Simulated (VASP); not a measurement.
# AgF (P6_3/mmc) in VASP: notebook

AgF is run at these levels: PBEsol, r2SCAN; tasks: single point.

Everything below comes from runs of VASP 6.6.1. Logs are shortened: lines on timing, memory, paths and dates and some standing lists are left out, and cuts for length are marked.

### Step 1. The cell of the first run

Symmetry: P6_3/mmc, No. 194, hexagonal system. Conventional cell: a = 4.117 Å, b = 4.117 Å, c = 4.859 Å, α = 90.00°, β = 90.00°, γ = 120.00°. Ag (site symmetry -6m2) has 5 F at 2.38 to 2.43 Å within 3.1 Å. Within 3.1 Å of F (site symmetry -6m2) lie 5 Ag at 2.38 to 2.43 Å.

### Step 2. Single point, PBEsol

INCAR reads:

```
SYSTEM = AgF
  PREC = Accurate
  ENCUT = 600
  EDIFF = 1E-6
  ISMEAR = 1
  SIGMA = 0.05
  LREAL = .False.
  LASPH = .True.
  NELM = 120
  ALGO = Normal
  ISIF = 2
  LWAVE = .False.
  LCHARG = .False.
  GGA = PS
  NBANDS = 26
  GGA_COMPAT = .False.
```

KPOINTS reads:

```
Automatic mesh
0
Gamma
  6 6 4
  0 0 0
```

POSCAR reads:

```
AgF
1.0
    4.1171875158      0.0000000000      0.0000000000
   -2.0585937579      3.5655889808      0.0000000000
    0.0000000000      0.0000000000      4.8593432242
Ag F
2 2
Direct
    0.3333333333      0.6666666667      0.2500000000
    0.6666666667      0.3333333333      0.7500000000
    0.6666666667      0.3333333333      0.2500000000
    0.3333333333      0.6666666667      0.7500000000
```

Potentials or basis: VASP PAW PBE potentials, release 64 (Ag, F).

Command:

```console
$ cat potpaw_PBE.64/Ag/POTCAR potpaw_PBE.64/F/POTCAR > POTCAR
$ mpirun -np 1 vasp_std > vasp.out
```

OUTCAR:

```text
SYSTEM = AgF
   PREC = Accurate
   ENCUT = 600
   EDIFF = 1E-6
   ISMEAR = 1
   LREAL = .False.
   LASPH = .True.
   NELM = 120
   ISIF = 2
   GGA = PS

 ion  position               nearest neighbor table
   1  0.333  0.667  0.250-   3 2.38   3 2.38   3 2.38   4 2.43   4 2.43   2 3.40   2 3.40   2 3.40
                             2 3.40   2 3.40   2 3.40
   2  0.667  0.333  0.750-   4 2.38   4 2.38   4 2.38   3 2.43   3 2.43   1 3.40   1 3.40   1 3.40
                             1 3.40   1 3.40   1 3.40
   3  0.667  0.333  0.250-   1 2.38   1 2.38   1 2.38   2 2.43   2 2.43
   4  0.333  0.667  0.750-   2 2.38   2 2.38   2 2.38   1 2.43   1 2.43

  LATTYP: Found a hexagonal cell.
 ALAT       =     4.1171875158
 C/A-ratio  =     1.1802579323

  Lattice vectors:

 A1 = (   4.1171875158,   0.0000000000,   0.0000000000)
 A2 = (  -2.0585937579,   3.5655889808,   0.0000000000)
 A3 = (   0.0000000000,   0.0000000000,   4.8593432242)

Analysis of symmetry for initial positions (statically):
=====================================================================
 Subroutine PRICEL returns:
 Original cell was already a primitive cell.

 Routine SETGRP: Setting up the symmetry group for a
 hexagonal supercell.

 Subroutine GETGRP returns: Found 24 space group operations
 (whereof 12 operations were pure point group operations)
 out of a pool of 24 trial point group operations.

The static configuration has the point symmetry D_3d.
 The point group associated with its full space group is D_6h.

Analysis of symmetry for dynamics (positions and initial velocities):
=====================================================================
 Subroutine PRICEL returns:
 Original cell was already a primitive cell.

 Routine SETGRP: Setting up the symmetry group for a
 hexagonal supercell.

 Subroutine GETGRP returns: Found 24 space group operations
 (whereof 12 operations were pure point group operations)
 out of a pool of 24 trial point group operations.

The dynamic configuration has the point symmetry D_3d.
 The point group associated with its full space group is D_6h.

 Subroutine INISYM returns: Found 24 space group operations
 (whereof 12 operations are pure point group operations),
 and found     1 'primitive' translations

----------------------------------------------------------------------------------------

                                     Primitive cell

  volume of cell :      71.3361

  direct lattice vectors                    reciprocal lattice vectors
     4.117187516  0.000000000  0.000000000     0.242884250  0.140229287  0.000000000
    -2.058593758  3.565588981  0.000000000     0.000000000  0.280458574  0.000000000
     0.000000000  0.000000000  4.859343224     0.000000000  0.000000000  0.205789127

  length of vectors
     4.117187516  4.117187516  4.859343224     0.280458574  0.280458574  0.205789127

  position of ions in fractional coordinates (direct lattice)
     0.333333333  0.666666667  0.250000000
     0.666666667  0.333333333  0.750000000
     0.666666667  0.333333333  0.250000000
     0.333333333  0.666666667  0.750000000

  ion indices of the primitive-cell ions
   primitive index   ion index
                 1           1
                 2           2
                 3           3
                 4           4

----------------------------------------------------------------------------------------

 KPOINTS: Automatic mesh

Automatic generation of k-mesh.
 Grid dimensions read from file:
 generate k-points for:    6    6    4

 Generating k-lattice:

  Cartesian coordinates                     Fractional coordinates (reciprocal lattice)
     0.040480708  0.023371548  0.000000000     0.166666667  0.000000000  0.000000000
     0.000000000  0.046743096  0.000000000     0.000000000  0.166666667  0.000000000
     0.000000000  0.000000000  0.051447282     0.000000000  0.000000000  0.250000000

  Length of vectors
     0.046743096  0.046743096  0.051447282

  Shift w.r.t. Gamma in fractional coordinates (k-lattice)
     0.000000000  0.000000000  0.000000000

 Subroutine IBZKPT returns following result:
 ===========================================

 Found     21 irreducible k-points:

 Following reciprocal coordinates:
            Coordinates               Weight
  0.000000  0.000000  0.000000      1.000000
  0.166667  0.000000  0.000000      6.000000
  0.333333 -0.000000  0.000000      6.000000
  0.500000  0.000000  0.000000      3.000000
  0.166667  0.166667  0.000000      6.000000
  0.333333  0.166667  0.000000     12.000000
[... 13 lines left out ...]
  0.333333  0.166667  0.500000     12.000000
  0.333333  0.333333  0.500000      2.000000
   k-points           NKPTS =     21   k-points in BZ     NKDIM =     21   number of bands    NBANDS=     26
   number of dos      NEDOS =    301   number of ions     NIONS =      4
   total plane-waves  NPLWV =  51840
   dimension x,y,z NGX =    36 NGY =   36 NGZ =   40
   dimension x,y,z NGXF=    72 NGYF=   72 NGZF=   80
   ions per type =               2   2
   NGX,Y,Z   is equivalent  to a cutoff of  14.54, 14.54, 13.68 a.u.
   NGXF,Y,Z  is equivalent  to a cutoff of  29.07, 29.07, 27.37 a.u.
 SYSTEM =  AgF
   PREC   = accura    normal or accurate (medium, high low for compatibility)
   ISTART =      0    job   : 0-new  1-cont  2-samecut
   ICHARG =      2    charge: 1-file 2-atom 10-const
   ISPIN  =      1    spin polarized calculation?
   LNONCOLLINEAR =      F non collinear calculations
   LSORBIT =      F    spin-orbit coupling
   LASPH  =      T    aspherical Exc in radial PAW
   ENCUT  =  600.0 eV  44.10 Ry    6.64 a.u.   8.22  8.22  9.71*2*pi/ulx,y,z
   NELM   =    120;   NELMIN=  2; NELMDL= -5     # of ELM steps
   EDIFF  = 0.1E-05   stopping-criterion for ELM
   LREAL  =      F    real-space projection
   EDIFFG = 0.1E-04   stopping-criterion for IOM
   NSW    =      0    number of steps for IOM
   IBRION =     -1    ionic relax: 0-MD 1-quasi-New 2-CG
   NFREE  =      0    steps in history (QN), initial steepest desc. (CG)
   ISIF   =      2    stress and relaxation
   ISYM   =      2    0-nonsym 1-usesym 2-fastsym
   POTIM  = 0.5000    time-step for ionic-motion
   TEBEG  =    0.0;   TEEND  =   0.0 temperature during run
   PSTRESS=    0.0 pullay stress
   NELECT =      36.0000    total number of electrons
   NUPDOWN=      -1.0000    fix difference up-down
   EMIN   =  10.00;   EMAX   =-10.00  energy-range for DOS
   EFERMI =   0.00;   METHOD = LEGACY
   ISMEAR =     1;   SIGMA  =   0.05  broadening in eV -4-tet -1-fermi 0-gaus
   EFERMI_NEDOS =   21; number of points for ismear=-14 and -15
   IALGO  =     38    algorithm
   IMIX   =      4    mixing-type and parameters
     AMIX     =   0.40;   BMIX     =  1.00
     AMIX_MAG =   1.60;   BMIX_MAG =  1.00
  volume/ion in A,a.u.               =      17.83       120.35
  Fermi-wavevector in a.u.,A,eV,Ry     =   1.303384  2.463039 23.113723  1.698811
  Thomas-Fermi vector in A             =   2.434390
   LORBIT       =      0    0 simple, 1 ext, 2 COOP (PROOUT), +10 PAW based schemes
   GGA     = PS    functional components
   LHFCALC =     F    Hartree Fock is set to
   AEXX    =    0.0000 exact exchange contribution
   IVDW    =     0    specifies the selected vdW correction
   LEPSILON=     F    determine dielectric tensor
   LRPA    =     F    only Hartree local field effects (RPA)
 non-spin polarized calculation
 Methfessel and Paxton  Order N= 1 SIGMA  =   0.05
  energy-cutoff  :      600.00
  volume of cell :       71.34
 maximum number of plane-waves:      2401
 NGX is ok and might be reduce to    36
   NGX = 17   NGY = 17   NGZ = 19

 number of electron      35.9999987 magnetization

 Free energy of the ion-electron system (eV)
  ---------------------------------------------------
  ext. energy  EPLUGINS =         0.00000000
  ---------------------------------------------------
  free energy    TOTEN  =       -13.64544016 eV

  energy without entropy =      -13.64620823  energy(sigma->0) =      -13.64569619

 E-fermi :   1.7956     XC(G=0):  -9.6884

 val. band max:        1.7936370780   @ k =   0.3333   0.3333   0.5000
 cond. band min:       2.2217125359   @ k =   0.1667   0.0000   0.0000
 fundamental gap:      0.4280754579
 Fermi energy:         1.7955790965

 k-point     1 :       0.0000    0.0000    0.0000
  band No.  band energies     occupation
      1     -20.3190      2.00000
      2     -20.1683      2.00000
      3      -2.8075      2.00000
      4      -2.8075      2.00000
      5      -2.7293      2.00000
      6      -2.5954      2.00000
[... 18 lines left out ...]
     25      12.8368      0.00000
     26      14.7472      0.00000

 k-point     2 :       0.1667    0.0000    0.0000
  band No.  band energies     occupation
      1     -20.3033      2.00000
      2     -20.1706      2.00000
      3      -2.8170      2.00000
      4      -2.7542      2.00000
      5      -2.6982      2.00000
      6      -2.6388      2.00000
[... 18 lines left out ...]
     25      14.1836      0.00000
     26      16.2570      0.00000

 k-point     3 :       0.3333   -0.0000    0.0000
  band No.  band energies     occupation
      1     -20.2669      2.00000
      2     -20.1805      2.00000
      3      -2.8710      2.00000
      4      -2.6231      2.00000
      5      -2.5987      2.00000
      6      -2.5811      2.00000
[... 18 lines left out ...]
     25      13.7711      0.00000
     26      15.7662      0.00000

 k-point     4 :       0.5000    0.0000    0.0000
  band No.  band energies     occupation
      1     -20.2417      2.00000
      2     -20.1924      2.00000
      3      -2.8889      2.00000
      4      -2.5466      2.00000
      5      -2.5044      2.00000
      6      -2.4893      2.00000
[... 18 lines left out ...]
     25      11.8444      0.00000
     26      16.5922      0.00000
[... 409 lines left out ...]
      1     -20.2072      2.00000
      2     -20.2072      2.00000
      3      -3.2656      2.00000
      4      -3.2656      2.00000
      5      -2.6641      2.00000
      6      -2.6641      2.00000
[... 18 lines left out ...]
     25      14.4169      0.00000
     26      14.4169      0.00000

 k-point    20 :       0.3333    0.1667    0.5000
  band No.  band energies     occupation
      1     -20.1970      2.00000
      2     -20.1970      2.00000
      3      -3.3144      2.00000
      4      -3.3144      2.00000
      5      -2.5907      2.00000
      6      -2.5907      2.00000
[... 18 lines left out ...]
     25      14.9874      0.00000
     26      14.9874      0.00000

 k-point    21 :       0.3333    0.3333    0.5000
  band No.  band energies     occupation
      1     -20.1937      2.00000
      2     -20.1937      2.00000
      3      -3.3081      2.00000
      4      -3.3081      2.00000
      5      -2.5378      2.00000
      6      -2.5378      2.00000
[... 18 lines left out ...]
     25      16.3363      0.00000
     26      16.3363      0.00000

------------------------ aborting loop because EDIFF is reached ----------------------------------------

  FORCE on cell =-STRESS in cart. coord.  units (eV):
  Direction    XX          YY          ZZ          XY          YZ          ZX
  --------------------------------------------------------------------------------------
  -------------------------------------------------------------------------------------
  Total       -0.4679476     -0.4679476     -0.5914980      0.0000000     -0.0000000      0.0000000
  in kB      -10.5098939    -10.5098939    -13.2847799      0.0000000     -0.0000000      0.0000000
  external PRESSURE =     -11.4348559 kB  Pullay stress =       0.0000000 kB

 VOLUME and BASIS-vectors are now :
 -----------------------------------------------------------------------------
  energy-cutoff  :      600.00
  volume of cell :       71.34
      direct lattice vectors                 reciprocal lattice vectors
     4.117187516  0.000000000  0.000000000     0.242884250  0.140229287  0.000000000
    -2.058593758  3.565588981  0.000000000     0.000000000  0.280458574  0.000000000
     0.000000000  0.000000000  4.859343224     0.000000000  0.000000000  0.205789127

 POSITION                                       TOTAL-FORCE (eV/Angst)
 -----------------------------------------------------------------------------------
     -0.00000      2.37706      1.21484        -0.000000      0.000000      0.000000
      2.05859      1.18853      3.64451        -0.000000     -0.000000      0.000000
      2.05859      1.18853      1.21484        -0.000000      0.000000      0.000000
     -0.00000      2.37706      3.64451         0.000000     -0.000000      0.000000
 -----------------------------------------------------------------------------------
    total drift:                                0.000000     -0.000000      0.000000

  FREE ENERGIE OF THE ION-ELECTRON SYSTEM (eV)
  ---------------------------------------------------
  free  energy   TOTEN  =       -13.6454401645 eV

  energy  without entropy=      -13.6462082329  energy(sigma->0) =      -13.64569619
```

Run time: 60 s. Hardware: 1 thread of Intel Xeon 8481C, shared host; peak memory 0.23 GiB.

Results:

```yaml
Free_energy: -13.6454 eV
Pressure: -1.1 GPa
Band_gap_on_the_k_mesh: zero (bands 18 and 19 overlap by 0.29 eV)
```

Caveat: semilocal functionals underestimate gaps, and a narrow one can read as zero; the PAW data sets were made with another functional, which shifts forces and pressure a little.

### Step 3. Single point, PBEsol

INCAR reads:

```
SYSTEM = AgF
  PREC = Accurate
  ENCUT = 600
  EDIFF = 1E-6
  ISMEAR = -1
  SIGMA = 0.02
  LREAL = .False.
  LASPH = .True.
  NELM = 120
  ALGO = Normal
  ISIF = 2
  LWAVE = .False.
  LCHARG = .True.
  GGA = PS
  LELF = .True.
  LVHAR = .True.
  NBANDS = 26
  GGA_COMPAT = .False.
```

KPOINTS reads:

```
Automatic mesh
0
Gamma
  3 3 3
  0 0 0
```

POSCAR is that of step 2.

Potentials or basis: VASP PAW PBE potentials, release 64 (Ag, F).

Command:

```console
$ cat potpaw_PBE.64/Ag/POTCAR potpaw_PBE.64/F/POTCAR > POTCAR
$ mpirun -np 1 vasp_std > vasp.out
```

It used 20 s of CPU time on 1 thread of Intel(R) Xeon(R) Processor (Emerald Rapids), with other jobs on the host.

It converged, with:

- Free energy: -13.6388 eV
- Pressure: -1.4 GPa
- Band gap on the k mesh: zero (bands 18 and 19 overlap by 0.01 eV)

Stress tensor (GPa, compression positive):
```
-1.07  0.00  0.00
 0.00 -1.07  0.00
 0.00  0.00 -2.05
```

Levels at points of the mesh, in eV from the Fermi level:
```csv
k point,band 15,band 16,band 17,band 18,band 19,band 20,band 21,band 22
"(0.00, 0.00, 0.00)",-0.21,-0.21,-0.21,-0.21,-0.06,5.82,7.50,11.14
```

Caveat: the k points lie up to 0.59 Å⁻¹ apart; semilocal functionals underestimate gaps, and a narrow one can read as zero; the PAW data sets were made with another functional, which shifts forces and pressure a little.

### Step 4. Single point, r2SCAN

POSCAR is that of step 3.

INCAR.step1 reads:

```
PREC = Accurate ; ENCUT = 660
ISMEAR = -1 ; SIGMA = 0.02
LREAL = False ; LASPH = True
NELM = 120 ; NBANDS = 26
GGA = PE ; ALGO = Normal
EDIFF = 1E-5 ; LWAVE = True
LCHARG = False ; GGA_COMPAT = False
```

INCAR.step2 reads:

```
PREC = Accurate ; ENCUT = 660
EDIFF = 1E-6 ; ISMEAR = -1
SIGMA = 0.02 ; LREAL = False
LASPH = True ; NELM = 120
ALGO = Normal ; ISIF = 2
LWAVE = False ; LCHARG = False
METAGGA = R2SCAN ; LMIXTAU = True
NBANDS = 26 ; ISTART = 1
GGA_COMPAT = False
```

KPOINTS reads:

```
Automatic mesh
0
Gamma
  6 6 4
```

Command:

```console
$ cat potpaw_PBE.64/Ag/POTCAR potpaw_PBE.64/F/POTCAR > POTCAR
$ cp INCAR.step1 INCAR
$ mpirun -np 1 vasp_std > vasp.out
$ cp INCAR.step2 INCAR
$ mpirun -np 1 vasp_std > vasp.out
```

Run time: 3.6 min. Hardware: 1 thread of Intel Xeon 8481C, shared host; peak memory 0.26 GiB.

The run converged. Its results:

```
Free energy            : -53.1365 eV
Pressure               : -0.1 GPa
Band gap on the k mesh : 0.16 eV (least direct gap 0.60 eV)
```

Levels at points of the mesh, in eV from the valence-band top:
| k point | band 16 | band 17 | band 18 | band 19 | band 20 | band 21 |
| --- | --- | --- | --- | --- | --- | --- |
| (0.00, 0.00, 0.00) | -0.45 | -0.44 | -0.44 | 0.16 | 6.22 | 7.80 |
| (0.50, 0.00, 0.00) | -1.08 | -1.06 | -0.90 | 3.88 | 4.64 | 7.94 |
| (0.00, 0.00, 0.50) | -0.43 | -0.43 | -0.43 | 2.90 | 2.90 | 11.33 |
| (0.50, 0.00, 0.50) | -0.98 | -0.06 | -0.06 | 5.58 | 5.58 | 6.18 |

Caveat: semilocal functionals underestimate gaps, and a narrow one can read as zero; the PAW data sets were made with another functional, which shifts forces and pressure a little. A k mesh can miss the band edges.

### Step 5. Overview

| level | k mesh | cutoff (eV) | smearing | gap on the mesh (eV) | pressure (GPa) |
| --- | --- | --- | --- | --- | --- |
| PBEsol | 6 × 6 × 4 | 600 | methfessel-paxton 0.05 eV | none | -1.1 |
| PBEsol | 3 × 3 × 3 | 600 | fermi-dirac 0.02 eV | none | -1.4 |
| r2SCAN | 6 × 6 × 4 | 660 | fermi-dirac 0.02 eV | 0.16 | -0.1 |

Alike in all rows: task single point; potentials or basis VASP PAW PBE potentials, release 64 (Ag, F); no spin polarisation; cell as given.

Caveats: some runs use coarse meshes; semilocal functionals underestimate gaps, and a narrow one can read as zero; the PAW data sets were made with another functional, which shifts forces and pressure a little.

Total energies depend on the potentials used, so only differences within one code and one set of settings carry meaning.

The gap in the log of VASP goes by the Fermi energy; the results here count the filled bands.